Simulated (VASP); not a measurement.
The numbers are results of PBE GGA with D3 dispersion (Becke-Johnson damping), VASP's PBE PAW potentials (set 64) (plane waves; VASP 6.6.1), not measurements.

VASP ran on this input.

POSCAR:
```
NbN
2.1907330
  0.0000000000   1.0000000121   1.0000000121
  1.0000000121   0.0000000000   1.0000000121
  1.0000000121   1.0000000121   0.0000000000
Nb N
1 1
Cartesian
  0.0000000000   0.0000000000   0.0000000000
  1.0000000121   1.0000000121   1.0000000121
```

**KPOINTS**
```
Automatic mesh
0
Gamma
14 14 14
0 0 0
```

**INCAR**
```
SYSTEM = NbN
PREC = Accurate
ENCUT = 520
EDIFF = 1E-7
NELM = 100
ALGO = Normal
LREAL = .FALSE.
LASPH = .TRUE.
ISMEAR = 1
SIGMA = 0.1
GGA = PE
IVDW = 12
LMAXMIX = 4
LWAVE = .FALSE.
LCHARG = .FALSE.
ISIF = 2
```

POTCAR, in this order: Nb_sv N (PBE.64 set). Program: vasp_std.

What will the output report for the number of irreducible k-points (NKPTS), largest plane-wave count, number of space-group operations, FFT grid (NGX, NGY, NGZ)?

```json
{
  "number of irreducible k-points (NKPTS)": "104",
  "largest_plane_wave_count": "588",
  "number_of_space_group_operations": "48",
  "FFT grid (NGX, NGY, NGZ)": "24 × 24 × 24"
}
```

The compound is NbN in the rock salt structure, the cubic δ form, which competes with hexagonal ones. It was relaxed first. VASP warned that the highest band is occupied, so more bands are needed.
